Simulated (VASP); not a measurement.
# LaZn3 (Pm-3m) in VASP: further runs

Runs on LaZn3. Level: PBEsol. Tasks: single point.

Everything below comes from runs of VASP 6.6.1. Logs are shortened: lines on timing, memory, paths and dates and some standing lists are left out, and cuts for length are marked.

## Step 1: The structure

The structure is cubic, space group Pm-3m (No. 221). Conventional cell: a = 4.253 Å, b = 4.253 Å, c = 4.253 Å, α = 90.00°, β = 90.00°, γ = 90.00°. La (site symmetry m-3m) is surrounded by 12 Zn at 3.01 Å. Around Zn (site symmetry 4/mmm) lie 4 La at 3.01 Å and 8 Zn at 3.01 Å.

The cell comes from a database or a generator and needn't be the stable form of this composition.

## Step 2: Single point, PBEsol

INCAR reads:

```
PREC = Accurate ; ENCUT = 520
EDIFF = 1E-7 ; ISMEAR = 0
SIGMA = 0.05 ; LREAL = F
LASPH = T ; NELM = 100
ALGO = Normal ; ISIF = 2
LWAVE = F ; LCHARG = F
GGA = PS ; NBANDS = 32
```

KPOINTS reads:

```
Automatic mesh
0
Gamma
  8 8 8
```

POSCAR reads:

```
LaZn3
1.0
    4.2530312861      0.0000000000      0.0000000000
    0.0000000000      4.2530312861      0.0000000000
    0.0000000000      0.0000000000      4.2530312861
La Zn
1 3
Direct
    0.0000000000      0.0000000000      0.0000000000
    0.0000000000      0.5000000000      0.5000000000
    0.5000000000      0.5000000000      0.0000000000
    0.5000000000      0.0000000000      0.5000000000
```

Potentials or basis: VASP PAW PBE potentials, release 64 (La, Zn).

Launch:

```sh
$ cat potpaw_PBE.64/La/POTCAR potpaw_PBE.64/Zn/POTCAR > POTCAR
$ mpirun -np 1 vasp_std > vasp.out
```

OUTCAR:

```text
PREC = Accurate
   ENCUT = 520
   EDIFF = 1E-7
   ISMEAR = 0
   LREAL = F
   LASPH = T
   NELM = 100
   ISIF = 2
   GGA = PS

 ion  position               nearest neighbor table
   1  0.000  0.000  0.000-   2 3.01   3 3.01   4 3.01   2 3.01   4 3.01   2 3.01   3 3.01   2 3.01
                             3 3.01   4 3.01   4 3.01   3 3.01
   2  0.000  0.500  0.500-   1 3.01   3 3.01   4 3.01   1 3.01   3 3.01   1 3.01   4 3.01   1 3.01
                             3 3.01   4 3.01   3 3.01   4 3.01
   3  0.500  0.500  0.000-   1 3.01   2 3.01   4 3.01   2 3.01   4 3.01   1 3.01   4 3.01   4 3.01
                             1 3.01   2 3.01   2 3.01   1 3.01
   4  0.500  0.000  0.500-   1 3.01   2 3.01   3 3.01   1 3.01   3 3.01   2 3.01   3 3.01   3 3.01
                             1 3.01   2 3.01   1 3.01   2 3.01

  LATTYP: Found a simple cubic cell.
 ALAT       =     4.2530312861

  Lattice vectors:

 A1 = (   4.2530312861,   0.0000000000,   0.0000000000)
 A2 = (   0.0000000000,   4.2530312861,   0.0000000000)
 A3 = (   0.0000000000,   0.0000000000,   4.2530312861)

Analysis of symmetry for initial positions (statically):
=====================================================================
 Subroutine PRICEL returns:
 Original cell was already a primitive cell.

 Routine SETGRP: Setting up the symmetry group for a
 simple cubic supercell.

 Subroutine GETGRP returns: Found 48 space group operations
 (whereof 48 operations were pure point group operations)
 out of a pool of 48 trial point group operations.

The static configuration has the point symmetry O_h .

Analysis of symmetry for dynamics (positions and initial velocities):
=====================================================================
 Subroutine PRICEL returns:
 Original cell was already a primitive cell.

 Routine SETGRP: Setting up the symmetry group for a
 simple cubic supercell.

 Subroutine GETGRP returns: Found 48 space group operations
 (whereof 48 operations were pure point group operations)
 out of a pool of 48 trial point group operations.

The dynamic configuration has the point symmetry O_h .

 Subroutine INISYM returns: Found 48 space group operations
 (whereof 48 operations are pure point group operations),
 and found     1 'primitive' translations

----------------------------------------------------------------------------------------

                                     Primitive cell

  volume of cell :      76.9300

  direct lattice vectors                    reciprocal lattice vectors
     4.253031286  0.000000000  0.000000000     0.235126415  0.000000000  0.000000000
     0.000000000  4.253031286  0.000000000     0.000000000  0.235126415  0.000000000
     0.000000000  0.000000000  4.253031286     0.000000000  0.000000000  0.235126415

  length of vectors
     4.253031286  4.253031286  4.253031286     0.235126415  0.235126415  0.235126415

  position of ions in fractional coordinates (direct lattice)
     0.000000000  0.000000000  0.000000000
     0.000000000  0.500000000  0.500000000
     0.500000000  0.500000000  0.000000000
     0.500000000  0.000000000  0.500000000

  ion indices of the primitive-cell ions
   primitive index   ion index
                 1           1
                 2           2
                 3           3
                 4           4

----------------------------------------------------------------------------------------

 KPOINTS: Automatic mesh

Automatic generation of k-mesh.
 Grid dimensions read from file:
 generate k-points for:    8    8    8

 Generating k-lattice:

  Cartesian coordinates                     Fractional coordinates (reciprocal lattice)
     0.029390802  0.000000000  0.000000000     0.125000000  0.000000000  0.000000000
     0.000000000  0.029390802  0.000000000     0.000000000  0.125000000  0.000000000
     0.000000000  0.000000000  0.029390802     0.000000000  0.000000000  0.125000000

  Length of vectors
     0.029390802  0.029390802  0.029390802

  Shift w.r.t. Gamma in fractional coordinates (k-lattice)
     0.000000000  0.000000000  0.000000000

 Subroutine IBZKPT returns following result:
 ===========================================

 Found     35 irreducible k-points:

 Following reciprocal coordinates:
            Coordinates               Weight
  0.000000  0.000000  0.000000      1.000000
  0.125000  0.000000  0.000000      6.000000
  0.250000  0.000000  0.000000      6.000000
  0.375000  0.000000  0.000000      6.000000
  0.500000  0.000000  0.000000      3.000000
  0.125000  0.125000  0.000000     12.000000
[... 16 lines left out ...]
  0.375000  0.375000  0.125000     24.000000
  0.500000  0.375000  0.125000     24.000000
 [... further k-points ...]
   k-points           NKPTS =     35   k-points in BZ     NKDIM =     35   number of bands    NBANDS=     32
   number of dos      NEDOS =    301   number of ions     NIONS =      4
   total plane-waves  NPLWV =  32768
   dimension x,y,z NGX =    32 NGY =   32 NGZ =   32
   dimension x,y,z NGXF=    64 NGYF=   64 NGZF=   64
   ions per type =               1   3
   NGX,Y,Z   is equivalent  to a cutoff of  12.51, 12.51, 12.51 a.u.
   NGXF,Y,Z  is equivalent  to a cutoff of  25.02, 25.02, 25.02 a.u.
 SYSTEM =  unknown system
   PREC   = accura    normal or accurate (medium, high low for compatibility)
   ISTART =      0    job   : 0-new  1-cont  2-samecut
   ICHARG =      2    charge: 1-file 2-atom 10-const
   ISPIN  =      1    spin polarized calculation?
   LNONCOLLINEAR =      F non collinear calculations
   LSORBIT =      F    spin-orbit coupling
   LASPH  =      T    aspherical Exc in radial PAW
   ENCUT  =  520.0 eV  38.22 Ry    6.18 a.u.   7.91  7.91  7.91*2*pi/ulx,y,z
   NELM   =    100;   NELMIN=  2; NELMDL= -5     # of ELM steps
   EDIFF  = 0.1E-06   stopping-criterion for ELM
   LREAL  =      F    real-space projection
   EDIFFG = 0.1E-05   stopping-criterion for IOM
   NSW    =      0    number of steps for IOM
   IBRION =     -1    ionic relax: 0-MD 1-quasi-New 2-CG
   NFREE  =      0    steps in history (QN), initial steepest desc. (CG)
   ISIF   =      2    stress and relaxation
   ISYM   =      2    0-nonsym 1-usesym 2-fastsym
   POTIM  = 0.5000    time-step for ionic-motion
   TEBEG  =    0.0;   TEEND  =   0.0 temperature during run
   PSTRESS=    0.0 pullay stress
   NELECT =      47.0000    total number of electrons
   NUPDOWN=      -1.0000    fix difference up-down
   EMIN   =  10.00;   EMAX   =-10.00  energy-range for DOS
   EFERMI =   0.00;   METHOD = LEGACY
   ISMEAR =     0;   SIGMA  =   0.05  broadening in eV -4-tet -1-fermi 0-gaus
   EFERMI_NEDOS =   21; number of points for ismear=-14 and -15
   IALGO  =     38    algorithm
   IMIX   =      4    mixing-type and parameters
     AMIX     =   0.40;   BMIX     =  1.00
     AMIX_MAG =   1.60;   BMIX_MAG =  1.00
  volume/ion in A,a.u.               =      19.23       129.79
  Fermi-wavevector in a.u.,A,eV,Ry     =   1.389128  2.625071 26.254837  1.929676
  Thomas-Fermi vector in A             =   2.513188
   LORBIT       =      0    0 simple, 1 ext, 2 COOP (PROOUT), +10 PAW based schemes
   GGA     = PS    functional components
   LHFCALC =     F    Hartree Fock is set to
   AEXX    =    0.0000 exact exchange contribution
   IVDW    =     0    specifies the selected vdW correction
   LEPSILON=     F    determine dielectric tensor
   LRPA    =     F    only Hartree local field effects (RPA)
 non-spin polarized calculation
 Gauss-broadening in eV      SIGMA  =   0.05
  energy-cutoff  :      520.00
  volume of cell :       76.93
 maximum number of plane-waves:      2103
 NGX is ok and might be reduce to    32
   NGX = 15   NGY = 15   NGZ = 15

 number of electron      47.0000109 magnetization

 Free energy of the ion-electron system (eV)
  ---------------------------------------------------
  ext. energy  EPLUGINS =         0.00000000
  ---------------------------------------------------
  free energy    TOTEN  =       -10.25536954 eV

  energy without entropy =      -10.25084692  energy(sigma->0) =      -10.25310823

 E-fermi :   5.1010     XC(G=0): -11.1647

 val. band max:        5.0884015311   @ k =   0.2500   0.2500   0.1250
 cond. band min:       5.1091434670   @ k =   0.5000   0.5000   0.2500
 fundamental gap:      0.0207419360
 Fermi energy:         5.1009641593

 k-point     1 :       0.0000    0.0000    0.0000
  band No.  band energies     occupation
      1     -26.8051      2.00000
      2     -10.6029      2.00000
      3     -10.6029      2.00000
      4     -10.6029      2.00000
      5      -2.6797      2.00000
      6      -2.2920      2.00000
[... 24 lines left out ...]
     31       8.6294      0.00000
     32       8.6295      0.00000

 k-point     2 :       0.1250    0.0000    0.0000
  band No.  band energies     occupation
      1     -26.8020      2.00000
      2     -10.6742      2.00000
      3     -10.6012      2.00000
      4     -10.6012      2.00000
      5      -2.5292      2.00000
      6      -2.2579      2.00000
[... 24 lines left out ...]
     31       8.3121      0.00000
     32       8.5975      0.00000

 k-point     3 :       0.2500    0.0000    0.0000
  band No.  band energies     occupation
      1     -26.7945      2.00000
      2     -10.8386      2.00000
      3     -10.5971      2.00000
      4     -10.5971      2.00000
      5      -2.2548      2.00000
      6      -2.1944      2.00000
[... 24 lines left out ...]
     31       8.2012      0.00000
     32       8.5886      0.00000

 k-point     4 :       0.3750    0.0000    0.0000
  band No.  band energies     occupation
      1     -26.7870      2.00000
      2     -10.9935      2.00000
      3     -10.5931      2.00000
      4     -10.5931      2.00000
      5      -2.1454      2.00000
      6      -2.1039      2.00000
[... 654 lines left out ...]
     31       8.1360      0.00000
     32       8.1906      0.00000

 k-point    23 :       0.3750    0.3750    0.1250
  band No.  band energies     occupation
      1     -26.7685      2.00000
      2     -10.9203      2.00000
      3     -10.8982      2.00000
      4     -10.6285      2.00000
      5      -2.0905      2.00000
      6      -2.0634      2.00000
[... 24 lines left out ...]
     31       8.1238      0.00000
     32       8.1684      0.00000

 k-point    24 :       0.5000    0.3750    0.1250
  band No.  band energies     occupation
      1     -26.7657      2.00000
      2     -10.9602      2.00000
      3     -10.8966      2.00000
      4     -10.6250      2.00000
      5      -2.0691      2.00000
      6      -2.0398      2.00000
[... 24 lines left out ...]
     31       8.1166      0.00000
     32       8.1674      0.00000

 [... further k-points ...]

------------------------ aborting loop because EDIFF is reached ----------------------------------------

  FORCE on cell =-STRESS in cart. coord.  units (eV):
  Direction    XX          YY          ZZ          XY          YZ          ZX
  --------------------------------------------------------------------------------------
  -------------------------------------------------------------------------------------
  Total        3.0084451      3.0084451      3.0084451      0.0000000      0.0000000      0.0000000
  in kB       62.6551735     62.6551735     62.6551735      0.0000000      0.0000000      0.0000000
  external PRESSURE =      62.6551735 kB  Pullay stress =       0.0000000 kB

 VOLUME and BASIS-vectors are now :
 -----------------------------------------------------------------------------
  energy-cutoff  :      520.00
  volume of cell :       76.93
      direct lattice vectors                 reciprocal lattice vectors
     4.253031286  0.000000000  0.000000000     0.235126415  0.000000000  0.000000000
     0.000000000  4.253031286  0.000000000     0.000000000  0.235126415  0.000000000
     0.000000000  0.000000000  4.253031286     0.000000000  0.000000000  0.235126415

 POSITION                                       TOTAL-FORCE (eV/Angst)
 -----------------------------------------------------------------------------------
      0.00000      0.00000      0.00000         0.000000      0.000000      0.000000
      0.00000      2.12652      2.12652         0.000000      0.000000      0.000000
      2.12652      2.12652      0.00000         0.000000      0.000000      0.000000
      2.12652      0.00000      2.12652         0.000000      0.000000      0.000000
 -----------------------------------------------------------------------------------
    total drift:                                0.000000     -0.000000     -0.000000

  FREE ENERGIE OF THE ION-ELECTRON SYSTEM (eV)
  ---------------------------------------------------
  free  energy   TOTEN  =       -10.2553695381 eV

  energy  without entropy=      -10.2508469179  energy(sigma->0) =      -10.25310823
```

Wall time 36 s (1 thread of Intel Xeon 6975P-C (Granite Rapids), shared host); peak memory 0.24 GiB.

What came out:

```
Free energy            : -10.2554 eV
Pressure               : 6.3 GPa
Band gap on the k mesh : none (metal or under the smearing width)
```

Caveat: the PAW data sets were made with another functional, which shifts forces and pressure a little.

## Step 3: Single point, PBEsol

This run uses another cell than the first one, of 21.44 Å³/atom, 1.115 times its volume.

INCAR reads:

```
SYSTEM = LaZn3
PREC     = Accurate       ! precision mode
ENCUT    = 520            ! plane-wave cutoff, eV
EDIFF    = 1E-6           ! SCF threshold, eV
ISMEAR   = 0              ! smearing method
SIGMA    = 0.05           ! smearing width, eV
LREAL    = .FALSE.        ! projectors in reciprocal space
LASPH    = .TRUE.         ! aspherical terms in the spheres
NELM     = 100            ! most SCF steps
ALGO     = Fast           ! electronic algorithm
ISIF     = 2              ! what is computed and relaxed
LWAVE    = .FALSE.        ! write WAVECAR
LCHARG   = .FALSE.        ! write CHGCAR
GGA      = PS             ! functional
NBANDS   = 32             ! bands
```

KPOINTS reads:

```
regular mesh
0
G
  8 8 8
  0 0 0
```

POSCAR reads:

```
LaZn3
1.0
    4.4098980149      0.0000000000      0.0000000000
    0.0000000000      4.4098980149      0.0000000000
    0.0000000000      0.0000000000      4.4098980149
La Zn
1 3
Direct
    0.0000000000      0.0000000000      0.0000000000
    0.0000000000      0.5000000000      0.5000000000
    0.5000000000      0.5000000000      0.0000000000
    0.5000000000      0.0000000000      0.5000000000
```

Potentials or basis: VASP PAW PBE potentials, release 64 (La, Zn).

Launch:

```sh
$ cat potpaw_PBE.64/La/POTCAR potpaw_PBE.64/Zn/POTCAR > POTCAR
$ mpirun -np 1 vasp_std > vasp.out
```

It took 2.7 min on 1 thread of Intel Xeon 6975P-C (Granite Rapids), shared host; peak memory 0.28 GiB.

Results (log left out):

* Free energy: -10.3828 eV
* Pressure: -1.0 GPa
* Band gap on the k mesh: none (metal or under the smearing width)

Levels at points of the mesh, in eV from the Fermi level:
```
           k point  band 21  band 22  band 23  band 24  band 25  band 26
(0.00, 0.00, 0.00)    -1.52    -1.52     0.59     0.59     0.59     2.09
(0.50, 0.00, 0.00)    -4.93    -0.43    -0.34    -0.34     0.23     2.04
(0.50, 0.50, 0.00)    -2.78    -2.78    -2.14     0.54     0.54     2.16
(0.50, 0.50, 0.50)    -3.21    -3.21    -1.87     0.37     0.37     0.37
```

Caveat: the PAW data sets were made with another functional, which shifts forces and pressure a little. The run has no spin-orbit coupling, so splittings on La are missing.

## Step 4: Single point, PBEsol

This run uses another cell than the first one, of 20.60 Å³/atom, 1.071 times its volume.

INCAR reads:

```
SYSTEM = LaZn3
PREC = Accurate ; ENCUT = 520
EDIFF = 1E-6 ; ISMEAR = 0
SIGMA = 0.05 ; LREAL = .False.
LASPH = .True. ; NELM = 100
ALGO = Fast ; ISIF = 2
LWAVE = .False. ; LCHARG = .False.
GGA = PS ; NBANDS = 32
```

KPOINTS reads:

```
regular mesh
0
Gamma
  8 8 8
  0 0 0
```

POSCAR reads:

```
LaZn3
1.0
    4.3514818914      0.0000000000      0.0000000000
    0.0000000000      4.3514818914      0.0000000000
    0.0000000000      0.0000000000      4.3514818914
La Zn
1 3
Direct
    0.0000000000      0.0000000000      0.0000000000
    0.0000000000      0.5000000000      0.5000000000
    0.5000000000      0.5000000000      0.0000000000
    0.5000000000      0.0000000000      0.5000000000
```

Launch:

```sh
$ cat potpaw_PBE.64/La/POTCAR potpaw_PBE.64/Zn/POTCAR > POTCAR
$ mpirun -np 1 vasp_std > vasp.out
```

Wall time 93 s (1 thread of Intel Xeon 6975P-C (Granite Rapids), shared host); peak memory 0.24 GiB.

It converged, with:

* Free energy: -10.3806 eV
* Pressure: 1.3 GPa
* Band gap on the k mesh: none (metal or under the smearing width)

Levels at points of the mesh, in eV from the Fermi level:
```tsv
k point	band 21	band 22	band 23	band 24	band 25	band 26
(0.00, 0.00, 0.00)	-1.50	-1.50	0.62	0.62	0.62	2.19
(0.50, 0.00, 0.00)	-5.00	-0.46	-0.37	-0.37	0.34	2.15
(0.50, 0.50, 0.00)	-2.72	-2.72	-2.19	0.55	0.55	2.27
(0.50, 0.50, 0.50)	-3.22	-3.22	-1.99	0.47	0.47	0.47
```

Caveat: the PAW data sets were made with another functional, which shifts forces and pressure a little.

## Step 5: Summary

| cell | gap on the mesh (eV) | pressure (GPa) |
| --- | --- | --- |
| Pm-3m, 19.23 Å³/atom | none | 6.3 |
| Pm-3m, 21.44 Å³/atom | none | -1.0 |
| Pm-3m, 20.6 Å³/atom | none | 1.3 |

Alike in all rows: task single point; level PBEsol; potentials or basis VASP PAW PBE potentials, release 64 (La, Zn); no spin polarisation; k mesh 8 × 8 × 8; cutoff (eV) 520; smearing gaussian 0.05 eV.

Every run on the cell as given and a fine mesh finds a metal.

Caveats: the PAW data sets were made with another functional, which shifts forces and pressure a little.

Total energies depend on the potentials used, so only differences within one code and one set of settings carry meaning.
